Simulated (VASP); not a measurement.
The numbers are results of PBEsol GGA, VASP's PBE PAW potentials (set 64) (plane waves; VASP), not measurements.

VASP input:

### KPOINTS
```
K-points
0
gamma
7 7 5
0 0 0
```

### POSCAR
```
SiC
1.0
  2.9904964200   0.0000000000   0.0000000000
  0.0000000000   2.9904964200   0.0000000000
  0.0000000000   0.0000000000   4.4646400000
Si C
2 2
Cartesian
  0.0000000000   0.0000000000   0.0000000000
  1.4952482100   1.4952482100   2.2323200000
  1.4952482100   0.0000000000   1.1161600000
  0.0000000000   1.4952482100   3.3484800000
```

INCAR:
```
SYSTEM  =  SiC
PREC  =  Accurate; ENCUT  =  620; LREAL  =  F
LASPH  =  T
EDIFF  =  1E-6; NELM  =  100; ALGO  =  Normal
ISMEAR  =  0; SIGMA  =  0.05
GGA  =  PS
IBRION  =  2; NSW  =  30; ISIF  =  3
EDIFFG  =  -0.01
LWAVE  =  F; LCHARG  =  F
LATTICE_CONSTRAINTS  =  .FALSE. .FALSE. .TRUE.
```

POTCAR, in this order: Si C (PBE.64 set). Program: vasp_std.

Output

**OSZICAR**
```
       N       E                     dE             d eps       ncg     rms          rms(c)
DAV:   1     0.415994441796E+02    0.41599E+02   -0.82722E+03   720   0.136E+03
DAV:   2    -0.322739367885E+02   -0.73873E+02   -0.67654E+02  1040   0.203E+02
DAV:   3    -0.354824701935E+02   -0.32085E+01   -0.31895E+01   924   0.429E+01
DAV:   4    -0.355195642846E+02   -0.37094E-01   -0.37064E-01   888   0.525E+00
DAV:   5    -0.355201949007E+02   -0.63062E-03   -0.63050E-03   932   0.647E-01    0.129E+01
DAV:   6    -0.318934589808E+02    0.36267E+01   -0.10068E+01   880   0.204E+01    0.592E+00
DAV:   7    -0.317540541594E+02    0.13940E+00   -0.10368E+00   936   0.676E+00    0.247E+00
DAV:   8    -0.317264800709E+02    0.27574E-01   -0.62127E-02   836   0.179E+00    0.520E-01
DAV:   9    -0.317240713351E+02    0.24087E-02   -0.74005E-03   896   0.621E-01    0.126E-01
DAV:  10    -0.317241615887E+02   -0.90254E-04   -0.44418E-04   880   0.164E-01    0.547E-02
DAV:  11    -0.317241623067E+02   -0.71801E-06   -0.29376E-05   896   0.497E-02    0.127E-02
DAV:  12    -0.317241625871E+02   -0.28034E-06   -0.28312E-06   808   0.116E-02
   1 F= -.31724163E+02 E0= -.31724163E+02  d E =-.317242E+02
       N       E                     dE             d eps       ncg     rms          rms(c)
DAV:   1    -0.317255913975E+02   -0.14291E-02   -0.46563E-02   876   0.207E+00    0.183E-01
DAV:   2    -0.317252510769E+02    0.34032E-03   -0.12823E-03   852   0.302E-01    0.977E-02
DAV:   3    -0.317251150594E+02    0.13602E-03   -0.29859E-04   892   0.126E-01    0.165E-02
DAV:   4    -0.317251074989E+02    0.75605E-05   -0.28771E-05   864   0.385E-02    0.742E-03
DAV:   5    -0.317251070441E+02    0.45482E-06   -0.17293E-06   600   0.107E-02
   2 F= -.31725107E+02 E0= -.31725107E+02  d E =-.944457E-03
       N       E                     dE             d eps       ncg     rms          rms(c)
DAV:   1    -0.317253505282E+02   -0.24303E-03   -0.40035E-03   860   0.603E-01    0.540E-02
DAV:   2    -0.317253188621E+02    0.31666E-04   -0.10931E-04   868   0.885E-02    0.290E-02
DAV:   3    -0.317253056222E+02    0.13240E-04   -0.26722E-05   884   0.375E-02    0.495E-03
DAV:   4    -0.317253046729E+02    0.94934E-06   -0.25261E-06   652   0.117E-02
   3 F= -.31725305E+02 E0= -.31725305E+02  d E =-.114209E-02
```

OUTCAR:
```
------------------------ aborting loop because EDIFF is reached ----------------------------------------
  FORCE on cell =-STRESS in cart. coord.  units (eV):
  Direction    XX          YY          ZZ          XY          YZ          ZX
  --------------------------------------------------------------------------------------
  Total        3.5174047      3.5174047      0.0037353      0.0000000      0.0000000      0.0000000
  in kB      141.7679176    141.7679176      0.1505517      0.0000000      0.0000000      0.0000000
  external PRESSURE =      94.5621290 kB  Pullay stress =       0.0000000 kB
  volume of cell :       39.75
      direct lattice vectors                 reciprocal lattice vectors
     2.990496420  0.000000000  0.000000000     0.334392642  0.000000000  0.000000000
     0.000000000  2.990496420  0.000000000     0.000000000  0.334392642  0.000000000
     0.000000000  0.000000000  4.444965467     0.000000000  0.000000000  0.224973626
  FREE ENERGIE OF THE ION-ELECTRON SYSTEM (eV)
  ---------------------------------------------------
  free  energy   TOTEN  =       -31.7253046729 eV

  energy  without entropy=      -31.7253046729  energy(sigma->0) =      -31.72530467

 reached required accuracy - stopping structural energy minimisation
```
(Selected blocks of OUTCAR.)

File CONTCAR:
```
SiC
   1.00000000000000
     2.9904964199999999    0.0000000000000000    0.0000000000000000
     0.0000000000000000    2.9904964199999999    0.0000000000000000
     0.0000000000000000    0.0000000000000000    4.4449654665884992
  Si              C
     2     2
Direct
     0.0000000000000000    0.0000000000000000    0.0000000000000000
     0.5000000000000000    0.5000000000000000    0.5000000000000000
     0.5000000000000000    0.0000000000000000    0.2500000000000000
     0.0000000000000000    0.5000000000000000    0.7500000000000000
```

The compound is SiC in the zinc blende structure. This cell is a film held at an in-plane strain of -3 % and -3 %. Symmetry was kept, so distortions that lower it aren't found.
